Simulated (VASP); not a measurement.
Input for VASP

File KPOINTS:
```
Automatic mesh
0
Gamma
6 6 6
0 0 0
```

### INCAR
```
SYSTEM = LiIn
PREC = Accurate
ENCUT = 520
EDIFF = 1E-6
NELM = 100
ALGO = Normal
LREAL = .FALSE.
LASPH = .TRUE.
ISMEAR = 1
SIGMA = 0.1
GGA = PE
LMAXMIX = 4
LWAVE = .FALSE.
LCHARG = .FALSE.
ISIF = 2
```

File POSCAR:
```
LiIn
1
    0.0000000000     3.4074950000     3.4074950000
    3.4074950000     0.0000000000     3.4074950000
    3.4074950000     3.4074950000     0.0000000000
Li In
2 2
Cartesian
  0.0000000000   0.0000000000   0.0000000000
  0.2500000000   0.2500000000   0.2500000000
  0.5000000000   0.5000000000   0.5000000000
  0.7500000000   0.7500000000   0.7500000000
```

POTCAR, in this order: Li_sv In_d (PBE.64 set). Program: vasp_std.

The resulting files:

File standard output:
```
 POSCAR found type information on POSCAR LiIn
 POSCAR found :  2 types and       4 ions
 Reading from existing POTCAR
 Reading from existing POTCAR
 LDA part: xc-table for (Slater+PW92), standard interpolation

 -----------------------------------------------------------------------------
|                                                                             |
|           W    W    AA    RRRRR   N    N  II  N    N   GGGG   !!!           |
|           W    W   A  A   R    R  NN   N  II  NN   N  G    G  !!!           |
|           W    W  A    A  R    R  N N  N  II  N N  N  G       !!!           |
|           W WW W  AAAAAA  RRRRR   N  N N  II  N  N N  G  GGG   !            |
|           WW  WW  A    A  R   R   N   NN  II  N   NN  G    G                |
|           W    W  A    A  R    R  N    N  II  N    N   GGGG   !!!           |
|                                                                             |
|     The distance between some ions is very small. Please check the          |
|     nearest-neighbor list in the OUTCAR file.                               |
|     I HOPE YOU KNOW WHAT YOU ARE DOING!                                     |
|                                                                             |
 -----------------------------------------------------------------------------

 POSCAR, INCAR and KPOINTS ok, starting setup
 WAVECAR not read
 entering main loop
       N       E                     dE             d eps       ncg     rms          rms(c)
DAV:   1     0.250359595338E+04    0.25036E+04   -0.31717E+04  1652   0.394E+03
DAV:   2     0.207007210828E+04   -0.43352E+03   -0.42300E+03  1328   0.969E+02
DAV:   3     0.198614445372E+04   -0.83928E+02   -0.80395E+02  1440   0.299E+02
DAV:   4     0.196397083376E+04   -0.22174E+02   -0.20855E+02  1656   0.150E+02
DAV:   5     0.195430021946E+04   -0.96706E+01   -0.87150E+01  1604   0.917E+01    0.354E+03
DAV:   6     0.202909280409E+04    0.74793E+02   -0.25658E+02  1636   0.306E+02    0.154E+03
DAV:   7     0.198715264088E+04   -0.41940E+02   -0.74549E+02  1524   0.460E+02    0.153E+03
DAV:   8     0.176381903929E+04   -0.22333E+03   -0.19777E+03  1684   0.282E+02    0.154E+04

 -----------------------------------------------------------------------------
|                                                                             |
|     EEEEEEE  RRRRRR   RRRRRR   OOOOOOO  RRRRRR      ###     ###     ###     |
|     E        R     R  R     R  O     O  R     R     ###     ###     ###     |
|     E        R     R  R     R  O     O  R     R     ###     ###     ###     |
|     EEEEE    RRRRRR   RRRRRR   O     O  RRRRRR       #       #       #      |
|     E        R   R    R   R    O     O  R   R                               |
|     E        R    R   R    R   O     O  R    R      ###     ###     ###     |
|     EEEEEEE  R     R  R     R  OOOOOOO  R     R     ###     ###     ###     |
|                                                                             |
|     EDDAV: Call to ZHEGV failed. Returncode = 16 2 16                       |
|                                                                             |
|       ---->  I REFUSE TO CONTINUE WITH THIS SICK JOB ... BYE!!! <----       |
|                                                                             |
 -----------------------------------------------------------------------------
```

**Question.** Read input and log: which fault does this run have?
(A) ALGO = VeryFast starts from random orbitals with almost no delay (NELMDL = -1)
(B) the lattice vectors carry noise near SYMPREC
(C) fractional coordinates stand under the word Cartesian
(D) IBRION is misspelt, so VASP ignores the line and takes its default

**Answer.** C, fractional coordinates stand under the word Cartesian. VASP stops with an error: EDDAV: Call to ZHEGV failed. Returncode = 16 2 16 ----> I REFUSE TO CONTINUE WITH THIS SICK JOB ... BYE!!! <----

To mend it, correct POSCAR.
### POSCAR
```
LiIn
1
    0.0000000000     3.4074950000     3.4074950000
    3.4074950000     0.0000000000     3.4074950000
    3.4074950000     3.4074950000     0.0000000000
Li In
2 2
Direct
  0.0000000000   0.0000000000   0.0000000000
  0.2500000000   0.2500000000   0.2500000000
  0.5000000000   0.5000000000   0.5000000000
  0.7500000000   0.7500000000   0.7500000000
```
The mended run (PBE GGA, plane waves, VASP's PBE PAW potentials (set 64)) converges, and its OSZICAR ends with
```
   1 F= -.99393549E+01 E0= -.99391531E+01  d E =-.605507E-03
```

The structure comes from a computed database's LiIn entry (Fd-3m); how it stands against other phases isn't given here. The cell was not relaxed at this level.
